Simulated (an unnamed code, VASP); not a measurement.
# C119N ((10,0) graphene nanotube bundle): VASP beside the unnamed code

Aim: how closely do two programs agree when they are given the same cell, functional and k mesh? Of the first pair: The structure shown is the start of the unnamed-code relaxation below; VASP solves that cell, so the two are compared at the walk's first step.

Main program and level: unnamed code; plane waves, with VASP 6.6.1 beside it; PBE with D3(BJ).

## (1) The structure

The cell holds 120 atoms: 119 C and 1 N. Cell: a = 11.130 Å, b = 11.130 Å, c = 12.783 Å, α = 90.0°, β = 90.0°, γ = 120.0°. It derives from C (graphene). As first built, before any earlier steps moved the atoms or strained the cell (in the runner's words): graphene sheet (a = 2.46 A) rolled into an (10,0) tube of diameter 7.83 A, 3 periods, hexagonal bundle with 3.3 A between walls; then minimised and run for 3 ps at 300 K (NVT) with a classical potential, last frame taken. The structure's axis is c. Nearest the centre at fractional (0.266, 0.401, 0.778): N120 at 0.00 Å, C84 at 1.42 Å, C87 at 1.42 Å, C89 at 1.43 Å, C90 at 2.44 Å, C83 at 2.44 Å, C88 at 2.46 Å, C49 at 2.46 Å.

## (2) the unnamed code: relaxation, PBE with D3(BJ)

The unnamed code runs on its default PAW (the set named soft_2) files.

The two programs are compared at the cell with which this relaxation starts, whose forces are those of its first step.

Input file input.yaml:

```yaml
crystal:
  lattice:
    - [11.13042, 0.0, 0.0]
    - [-5.56521, 9.63923, 0.0]
    - [0.0, 0.0, 12.78253]
  atoms:
    - { symbol: C, position: [0.37865, 0.05042, 0.11094] }
    - { symbol: C, position: [0.40874, 0.17342, 0.05577] }
    - { symbol: C, position: [0.39803, 0.27879, 0.11091] }
    - { symbol: C, position: [0.34851, 0.35642, 0.05573] }
    - { symbol: C, position: [0.40859, 0.17342, 0.27758] }
    - { symbol: C, position: [0.39801, 0.27882, 0.2224] }
    - { symbol: C, position: [0.26627, 0.40043, 0.11091] }
    - { symbol: C, position: [0.15764, 0.40515, 0.05574] }
    - { symbol: C, position: [0.34856, 0.35651, 0.27757] }
    - { symbol: C, position: [0.2663, 0.40049, 0.22239] }
    - { symbol: C, position: [0.03332, 0.36991, 0.11092] }
    - { symbol: C, position: [0.9053, 0.29923, 0.05575] }
    - { symbol: C, position: [0.15771, 0.40528, 0.27757] }
    - { symbol: C, position: [0.03334, 0.36997, 0.22242] }
    - { symbol: C, position: [0.78603, 0.19864, 0.1109] }
    - { symbol: C, position: [0.68827, 0.07777, 0.05575] }
    - { symbol: C, position: [0.90532, 0.29934, 0.27759] }
    - { symbol: C, position: [0.78607, 0.19869, 0.22242] }
    - { symbol: C, position: [0.62142, 0.94954, 0.11093] }
    - { symbol: C, position: [0.59125, 0.82652, 0.05576] }
    - { symbol: C, position: [0.68834, 0.07783, 0.27759] }
    - { symbol: C, position: [0.62149, 0.94955, 0.22244] }
    - { symbol: C, position: [0.60182, 0.72109, 0.11092] }
    - { symbol: C, position: [0.65141, 0.6435, 0.05575] }
    - { symbol: C, position: [0.59132, 0.82652, 0.27759] }
    - { symbol: C, position: [0.6018, 0.72106, 0.22242] }
    - { symbol: C, position: [0.73378, 0.59965, 0.11092] }
    - { symbol: C, position: [0.84235, 0.59486, 0.05575] }
    - { symbol: C, position: [0.6514, 0.64347, 0.2776] }
    - { symbol: C, position: [0.73378, 0.59962, 0.22242] }
[... 56 lines left out ...]
    - { symbol: "N", position: [0.2663, 0.40048, 0.7776] }
[... 25 lines left out ...]
    - { symbol: C, position: [0.84238, 0.59489, 0.94426] }
    - { symbol: C, position: [0.96673, 0.63008, 0.88909] }
    - { symbol: C, position: [0.21397, 0.80131, 0.77756] }
    - { symbol: C, position: [0.31171, 0.92218, 0.72239] }
    - { symbol: C, position: [0.09474, 0.70079, 0.94425] }
    - { symbol: C, position: [0.21403, 0.80135, 0.88909] }
    - { symbol: C, position: [0.31188, 0.92221, 0.94424] }
    - { symbol: C, position: [0.37873, 0.05048, 0.88906] }
kpoints:
  mp_grid: { grid: [2, 2, 1] }
hamiltonian:
  xc: pbe
  dispersion: d3bj
scf:
  occupations: { method: fermi_dirac, width: 0.025 }
output:
  forces: true
  eigenvalues: true
relax:
  f_tol: 0.05
  max_steps: 90
```

Command:

```console
dft run input.yaml --threads 8 --pin off --max-ram 15872MiB --backend cpu --events-out ev --progress --plain --runs-dir out
```

Numbers of over 12 decimals in the logs are rounded to 6 here.

The program printed:

```text
Engine: dft, aarch64-unknown-linux-gnu
Pseudopotentials: kind: paw
Pseudopotential: C, paw, valence charge 4, recommended cutoff 420 eV (normal), C.paw
Pseudopotential: N, paw, valence charge 5, recommended cutoff 420 eV (normal), N.paw
Functional definition: PBE
  parameter kappa = 0.804
  parameter beta = 0.066725
  exchange = pbe_x(kappa = kappa, mu = beta*pi^2/3)
  correlation = pbe_c(beta = beta)
Crystal: 120 atoms, lattice volume = 1371.421 Å³
Basis set: ecut = 420 eV, 26869 PW (Γ), exchange–correlation on 150×150×180 points (8 copies of the dense FFT grid, shifted against one another)
Bands: 361, of which v1, the nominal top of the filled ones, is band 241 counted from 1 (240 counted from 0)
Symmetry: 1 space group operations
Space group: P1 (ITA 1), of the structure as read, at distance tolerance 1.1e-4 Å
k-points: 4
Non-local potential: C, projectors of the file, l = 0: 2, l = 1: 2, l = 2: 1
Non-local potential: N, projectors of the file, l = 0: 2, l = 1: 2, l = 2: 1
PAW form: soft (Blöchl's): semilocal exchange-correlation on the pseudo side does not see the compensation charge
PAW one-centre angular grid: C, 110 points (default); XC on 64 Gauss nodes
PAW one-centre angular grid: N, 110 points (default); XC on 64 Gauss nodes
Initial density: superposition of atomic densities (neutral atoms: chi_scale 0, normalization atom), corrected by the library's trained network
Initial wavefunctions: pseudopotential atomic-orbital guess
Functional: x = pbe(κ = 0.804, μ = 0.219515), c = pbe(β = 0.066725)
SCF iter   1: F=—  HF=-30242.325143 eV  |F-HF|=—  |Δ(HF+E_count)|=         —  Δρ=4.26e-3  dr2=4.28e-1  ethr=1.77e-3  ⟨swp⟩=6.5  Hψ=6434  notcnv=0  defer=346
preconditioner: auto → LDOS  [metal: Δε(μ)=0.006 eV  Ē_g=15.150 eV  σ=0.025 eV  W_gap=0.06  n_scr=278 (ndim 8)  ℏωp=22.0 eV  f_vac=0.238  D(μ)=10.98/eV (n_scr^D=40)  β→1.0]
SCF iter   2: F=—  HF=-30242.415907 eV  |F-HF|=—  |Δ(HF+E_count)|=   9.08e-2  Δρ=2.24e-3  dr2=1.87e-1  ethr=8.90e-5  ⟨swp⟩=2.0  Hψ=2352  notcnv=0  defer=448
SCF iter   3: F=—  HF=-30242.371291 eV  |F-HF|=—  |Δ(HF+E_count)|=   4.46e-2  Δρ=7.90e-4  dr2=2.32e-2  ethr=3.89e-5  ⟨swp⟩=2.0  Hψ=1768  notcnv=0  defer=448
SCF iter   4: F=—  HF=-30242.368151 eV  |F-HF|=—  |Δ(HF+E_count)|=   3.14e-3  Δρ=2.11e-4  dr2=1.59e-3  ethr=4.81e-6  ⟨swp⟩=2.0  Hψ=1703  notcnv=0  defer=448
SCF iter   5: F=—  HF=-30242.367953 eV  |F-HF|=—  |Δ(HF+E_count)|=   1.98e-4  Δρ=7.63e-5  dr2=1.85e-4  ethr=3.30e-7  ⟨swp⟩=2.0  Hψ=1854  notcnv=0  defer=448
SCF iter   6: F=-30242.367918 eV  HF=-30242.367928 eV  |F-HF|=1.08e-5  |Δ(HF+E_count)|=   2.48e-5  Δρ=2.64e-5  dr2=1.60e-5  ethr=1.30e-8  ⟨swp⟩=22.0  Hψ=12705  notcnv=0
SCF 1 converged in 6 iterations: F = -30242.367918 eV  dr2 = 1.60e-5
  greatest PAW one-centre occupation: 0.780 electrons in one spin orbital (limit 2), on the N atom at site 86 (counted from 0), in its partial waves of l = 0
relax step   1: F+E_penalty+E_count = -30242.36791752 eV  Δ(F+E_penalty+E_count) = +0.000e0 eV  max|allowed force component| = 7.747e-1 eV/Å  Δτ_max = 0.0000 Å  (6 SCF iters, dr2 threshold 6.25e-5 eV, accepted)
Initial density: handed on by an earlier stage of this run
Initial wavefunctions: those handed on with the density
iter 1 solved again at ethr=7.17e-5 eV; its pass at ethr=3.10e-3 eV (dr2=3.45e-1 eV) is discarded
SCF iter   1: F=—  HF=-30242.552287 eV  |F-HF|=—  |Δ(HF+E_count)|=         —  Δρ=5.95e-3  dr2=3.60e-1  ethr=7.17e-5  ⟨swp⟩=1.5  Hψ=3913  notcnv=0  defer=448
preconditioner: auto → LDOS  [metal: Δε(μ)=0.031 eV  Ē_g=14.888 eV  σ=0.025 eV  W_gap=0.30  n_scr=278 (ndim 8)  ℏωp=22.0 eV  f_vac=0.237  D(μ)=10.08/eV (n_scr^D=28)  β→1.0]
SCF iter   2: F=—  HF=-30242.514176 eV  |F-HF|=—  |Δ(HF+E_count)|=   3.81e-2  Δρ=2.76e-3  dr2=2.07e-1  ethr=7.17e-5  ⟨swp⟩=3.0  Hψ=2006  notcnv=0  defer=448
SCF iter   3: F=—  HF=-30242.445192 eV  |F-HF|=—  |Δ(HF+E_count)|=   6.90e-2  Δρ=3.86e-4  dr2=1.81e-3  ethr=4.29e-5  ⟨swp⟩=2.0  Hψ=1852  notcnv=0  defer=448
SCF iter   4: F=—  HF=-30242.445667 eV  |F-HF|=—  |Δ(HF+E_count)|=   4.75e-4  Δρ=9.97e-5  dr2=2.71e-4  ethr=3.77e-7  ⟨swp⟩=2.0  Hψ=2407  notcnv=0  defer=448
SCF iter   5: F=-30242.445588 eV  HF=-30242.445616 eV  |F-HF|=2.74e-5  |Δ(HF+E_count)|=   5.18e-5  Δρ=3.52e-5  dr2=3.51e-5  ethr=7.80e-9  ⟨swp⟩=12.8  Hψ=8836  notcnv=0
SCF 2 converged in 5 iterations: F = -30242.445588 eV  dr2 = 3.51e-5
  greatest PAW one-centre occupation: 0.782 electrons in one spin orbital (limit 2), on the N atom at site 86 (counted from 0), in its partial waves of l = 0
relax step   2: F+E_penalty+E_count = -30242.44558806 eV  Δ(F+E_penalty+E_count) = -7.767e-2 eV  max|allowed force component| = 4.734e-1 eV/Å  Δτ_max = 0.0441 Å  (5 SCF iters, dr2 threshold 3.75e-5 eV, accepted)
[...]
- { symbol: C, position: [0.036131, 0.370941, 0.222393] }
    - { symbol: C, position: [0.788513, 0.197875, 0.111078] }
    - { symbol: C, position: [0.689984, 0.077024, 0.055849] }
    - { symbol: C, position: [0.908211, 0.298918, 0.277711] }
    - { symbol: C, position: [0.788687, 0.197925, 0.222547] }
    - { symbol: C, position: [0.622021, 0.948952, 0.110936] }
    - { symbol: C, position: [0.590917, 0.825396, 0.055594] }
    - { symbol: C, position: [0.690253, 0.077284, 0.277558] }
    - { symbol: C, position: [0.622149, 0.948960, 0.222334] }
    - { symbol: C, position: [0.600554, 0.719506, 0.110746] }
    - { symbol: C, position: [0.648777, 0.640660, 0.055369] }
    - { symbol: C, position: [0.591023, 0.825588, 0.277455] }
    - { symbol: C, position: [0.600657, 0.719580, 0.222206] }
    - { symbol: C, position: [0.731386, 0.596862, 0.110857] }
    - { symbol: C, position: [0.840793, 0.593390, 0.055606] }
    - { symbol: C, position: [0.648904, 0.640913, 0.277512] }
    - { symbol: C, position: [0.731473, 0.596988, 0.222025] }
    - { symbol: C, position: [0.965271, 0.629316, 0.110831] }
    - { symbol: C, position: [0.093493, 0.700525, 0.055561] }
    - { symbol: C, position: [0.840883, 0.593622, 0.277379] }
    - { symbol: C, position: [0.965338, 0.629472, 0.222260] }
    - { symbol: C, position: [0.212410, 0.802143, 0.110911] }
    - { symbol: C, position: [0.309770, 0.923000, 0.055837] }
    - { symbol: C, position: [0.093545, 0.700842, 0.277607] }
[...]
- { symbol: N, position: [0.268211, 0.402212, 0.778283] }
[...]
- { symbol: C, position: [0.840696, 0.593201, 0.944047] }
    - { symbol: C, position: [0.965186, 0.628816, 0.888947] }
    - { symbol: C, position: [0.212658, 0.801184, 0.777527] }
    - { symbol: C, position: [0.310209, 0.922128, 0.722318] }
    - { symbol: C, position: [0.093443, 0.700064, 0.944321] }
    - { symbol: C, position: [0.212558, 0.801311, 0.889079] }
    - { symbol: C, position: [0.309924, 0.922326, 0.944357] }
    - { symbol: C, position: [0.376675, 0.050524, 0.889008] }
```

Wall time 1.8 min (8 threads of Arm Neoverse V2, shared host); peak memory 8.9 GiB.

## (3) VASP: single point, PBE with D3(BJ), start cell, pair 1

The same cell, functional, mesh and smearing now go to VASP, with its own data sets.

Lines of VASP's logs that name or quote its potential files are left out.

Input file INCAR:

```
SYSTEM = C119N
PREC = Accurate
ENCUT = 520
EDIFF = 1E-06
NELM = 120
ISMEAR = -1
SIGMA = 0.025
LREAL = Auto
ALGO = Normal
GGA = PE
IVDW = 12
NBANDS = 336
LORBIT = 11
LWAVE = .FALSE.
LCHARG = .FALSE.
ISIF = 2
LASPH = .TRUE.
GGA_COMPAT = .FALSE.
KPAR = 4
```

Input file POSCAR:

```
C119N
1.0
   11.1304200000      0.0000000000      0.0000000000
   -5.5652100000      9.6392300000      0.0000000000
    0.0000000000      0.0000000000     12.7825300000
C N
119 1
Direct
    0.3786462800      0.0504189650      0.1109404789
    0.4087355515      0.1734163413      0.0557714318
    0.3980274609      0.2787878285      0.1109091862
    0.3485083096      0.3564185106      0.0557323159
[... 2 atom lines left out ...]
    0.2662663003      0.4004261751      0.1109091862
    0.1576423155      0.4051464692      0.0557401391
[... 2 atom lines left out ...]
    0.0333140499      0.3699050650      0.1109170094
[... 33 atom lines left out ...]
    0.4085700353      0.1734267156      0.6108884548
    0.3979777242      0.2788500741      0.5557428772
    0.2663313257      0.4005921635      0.4442469527
[... 1 atom line left out ...]
    0.3485487892      0.3565533762      0.6108962780
    0.2663379027      0.4006232863      0.5557272308
    0.0333573093      0.3700814277      0.4442625990
[... 1 atom line left out ...]
    0.1577460583      0.4053539546      0.6109275707
    0.0333700909      0.3700710534      0.5557663467
[... 2 atom lines left out ...]
    0.9053260400      0.2993703854      0.6109197475
[... 7 atom lines left out ...]
    0.5914133386      0.8265597978      0.6108884548
    0.6018988545      0.7210845680      0.5557428772
[... 2 atom lines left out ...]
    0.6514605204      0.6434850087      0.6109275707
[... 11 atom lines left out ...]
    0.3786438727      0.0504500878      0.7775612496
    0.4086598791      0.1734267156      0.7223922025
    0.3980751626      0.2788293256      0.7775612496
    0.3485549938      0.3565118791      0.7224078488
    0.4087884403      0.1734682127      0.9442262213
    0.3980789598      0.2788189513      0.8890728205
    0.1577097483      0.4052813347      0.7224313184
    0.3485134967      0.3564288849      0.9442418676
    0.2662483315      0.4004261751      0.8890806437
    0.0333258140      0.3699465621      0.7775768960
    0.9053090887      0.2993185140      0.7224313184
    0.1576526898      0.4051672177      0.9442575140
    0.0333050655      0.3699050650      0.8890884668
    0.7860079463      0.1986984438      0.7775925423
[... 1 atom line left out ...]
    0.9052959347      0.2992562684      0.9442575140
    0.7859923849      0.1986673209      0.8890962900
[... 1 atom line left out ...]
    0.5913452608      0.8265494236      0.7224078488
[... 2 atom lines left out ...]
    0.6018656968      0.7211260650      0.7776003655
    0.6514684873      0.6435368800      0.7224234952
    0.5912398555      0.8265183007      0.9442418676
    0.6018567124      0.7211260650      0.8890806437
    0.7338435998      0.5997055781      0.7775768960
[... 1 atom line left out ...]
    0.6514595029      0.6435368800      0.9442575140
    0.7338539741      0.5997263267      0.8890884668
[... 1 atom line left out ...]
    0.0946818797      0.7006472509      0.7224313184
[... 2 atom lines left out ...]
    0.2139678330      0.8013088182      0.7775612496
[... 4 atom lines left out ...]
    0.3787313092      0.0504812106      0.8890571741
    0.2663012204      0.4004780465      0.7776003655
```

Input file KPOINTS:

```
Automatic mesh
0
Gamma
2 2 1
0 0 0
```

Potentials, in the order of the species: C and N (PBE family, release 64).

Command:

```console
mpirun -np 16 vasp_std
```

The program printed:

```text
[banner, memory and clock lines left out]
running   16 mpi-ranks, on    1 nodes
[...]
|                                                                             |
|           W    W    AA    RRRRR   N    N  II  N    N   GGGG   !!!           |
|           W    W   A  A   R    R  NN   N  II  NN   N  G    G  !!!           |
|           W    W  A    A  R    R  N N  N  II  N N  N  G       !!!           |
|           W WW W  AAAAAA  RRRRR   N  N N  II  N  N N  G  GGG   !            |
|           WW  WW  A    A  R   R   N   NN  II  N   NN  G    G                |
|           W    W  A    A  R    R  N    N  II  N    N   GGGG   !!!           |
|                                                                             |
|     For optimal performance we recommend to set                             |
|       NCORE = 2 up to number-of-cores-per-socket                            |
|     NCORE specifies how many cores store one orbital (NPAR=cpu/NCORE).      |
|     This setting can greatly improve the performance of VASP for DFT.       |
|     The default, NCORE=1 might be grossly inefficient on modern             |
|     multi-core architectures or massively parallel machines. Do your        |
|     Unfortunately you need to use the default for GW and RPA                |
|     calculations (for HF NCORE is supported but not extensively tested      |
|     yet).                                                                   |
|                                                                             |

 LDA part: xc-table for (Slater+PW92), standard interpolation
 POSCAR, INCAR and KPOINTS ok, starting setup
[...]
entering main loop
       N       E                     dE             d eps       ncg     rms          rms(c)
DAV:   1     0.248750438033E+04    0.24875E+04   -0.23497E+05  2712   0.130E+03
DAV:   2    -0.880094780315E+03   -0.33676E+04   -0.31889E+04  3336   0.298E+02
DAV:   3    -0.115430475888E+04   -0.27421E+03   -0.27021E+03  3216   0.833E+01
DAV:   4    -0.116166748484E+04   -0.73627E+01   -0.73252E+01  3488   0.147E+01
[...]
DAV:  17    -0.108772919218E+04   -0.15380E-05   -0.14141E-06  2432   0.235E-03    0.162E-03
DAV:  18    -0.108772919342E+04   -0.12424E-05   -0.45390E-07  1960   0.136E-03    0.570E-04
DAV:  19    -0.108772919369E+04   -0.26577E-06   -0.99111E-08  1944   0.626E-04
   1 F= -.11024414E+04 E0= -.11024311E+04  d E =-.205866E-01
```

Hardware: 16 MPI ranks of AMD EPYC 7R43 (Zen 3), shared host.

OUTCAR, selected parts (step 3):

```text
  FREE ENERGIE OF THE ION-ELECTRON SYSTEM (eV)
  ---------------------------------------------------
  free  energy   TOTEN  =     -1102.4414033859 eV

  energy  without entropy=    -1102.4208167602  energy(sigma->0) =    -1102.43111007
```

The run ends at a pressure of 1.25 GPa, with forces up to 0.84 eV/Å.

## (4) Comparison

Known differences besides the potentials themselves: the cutoff is 420 eV in the unnamed code and 520 eV in VASP (PREC = Accurate, projectors in real space). Total energies have different zeros and are not compared.

Forces on 9 of the 120 atoms, those with the largest forces and the largest differences (eV/Å; atoms numbered as in POSCAR):

```csv
atom,"unnamed code x, y, z","VASP x, y, z"
C8,"0.150, 0.036, -0.126","0.136, 0.045, -0.121"
C28,"0.035, 0.008, -0.055","0.047, -0.001, -0.048"
C47,"0.008, 0.092, 0.599","0.009, 0.105, 0.597"
C49,"-0.229, 0.254, 0.775","-0.220, 0.261, 0.773"
C50,"0.006, 0.165, -0.665","0.013, 0.178, -0.663"
C53,"0.327, 0.105, 0.622","0.311, 0.114, 0.620"
C83,"-0.347, 0.125, 0.287","-0.335, 0.135, 0.281"
C89,"0.001, -0.038, -0.696","0.008, -0.025, -0.692"
C90,"0.432, 0.005, 0.170","0.433, 0.015, 0.165"
```

The forces differ by 8.0 meV/Å r.m.s., which is 6.2 % of the r.m.s. force of 0.128 eV/Å (both taken over all components). Where the cell holds vacuum, a pressure given here is an average over it and none of the material.

## (5) the unnamed code: relaxation, PBE with D3(BJ)

This run makes the geometry at which the two programs are then compared.

The structure compared here is the end of the unnamed-code relaxation.

This is the run of step 2 again, met here at its other cell.

(Part 1 of 2 ends here.)

[Lines on the potential files, build, host, timing and source positions are cut from VASP's logs without a mark.]

[Logs are printed without paths, hosts, clocks, repeated set-up lines and the standing remarks that a program may print on its own settings, such as how far it seeks lower states.]

[Hosts, paths, dates, database ids (printed as entryN), source tags and the programs' standing remarks are cut or masked in the printed files.]

[VASP runs that did not converge can be left out without a line of their own.]
